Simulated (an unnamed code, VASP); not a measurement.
ZrWN (an interface model): VASP beside the unnamed code

```xyz
12
Lattice="3.2193 0.0000 0.0000 0.0000 3.2193 0.0000 0.0000 0.0000 25.7804" Properties=species:S:1:pos:R:3 pbc="T T T"
Zr    0.0000    0.0000    6.0000
Zr    1.6097    1.6097    8.2299
Zr    0.0000    0.0000   10.5070
Zr    1.6097    1.6097   12.8471
N     1.6097    1.6097    6.0000
N     0.0000    0.0000    8.1714
N     1.6097    1.6097   10.5313
N     0.0000    0.0000   12.6844
W     0.0000    0.0000   14.7939
W     1.6097    1.6097   16.2050
W     3.2193    0.0000   17.8774
W     1.6097    1.6097   19.1914
```

Alike in both runs: functional PBEsol; k mesh 10 × 10 × 1; occupations methfessel-paxton of order 1, width 0.1 eV; no spin polarisation.

The unnamed code relaxed the structure, and its values are those at the end. VASP's run is a single point on that final structure, the one shown.

|  | VASP | unnamed code |
| --- | --- | --- |
| version | VASP 6.6.1 | unnamed code |
| potentials or method | VASP PAW PBE potentials, release 64 (Zr_sv, N, W_sv) | scalar-relativistic, plane waves, PAW |
| plane-wave cutoff (eV) | 520 | 420 |
| valence electrons in the cell | 124 | 124 |

The unnamed code gave:

* gap on the k mesh at the Fermi level (eV): none
* rms of the force components (eV/Å): 0.303

Problem. Estimate VASP's values.

Solution. gap on the k mesh at the Fermi level (eV): none; rms of the force components (eV/Å): 0.302.

A gap of «none» marks a metal or a gap that the smearing closes. The functional is the same, so the differences come from potentials, cutoffs and numerics. The unnamed code warned: «pseudo_functional_mismatch».

Caveats: the PAW data sets were made with another functional, which shifts forces and pressure a little (VASP). The runs have no spin-orbit coupling, so splittings on W are missing.

How long it took:

- unnamed code: 70 s of wall time on 4 threads of an Intel Xeon Platinum 8259CL (Skylake/Cascade Lake), started by `dft run input.yaml --threads 4 --pin off --max-ram 10240MiB --backend cpu --events-out ev --progress --plain --runs-dir out`.

Each time is that of a single run on a shared host, so it is rough. The unnamed code's time covers its whole relaxation, of 5 steps. The unnamed code was a development build. These times show the scale of the cost.
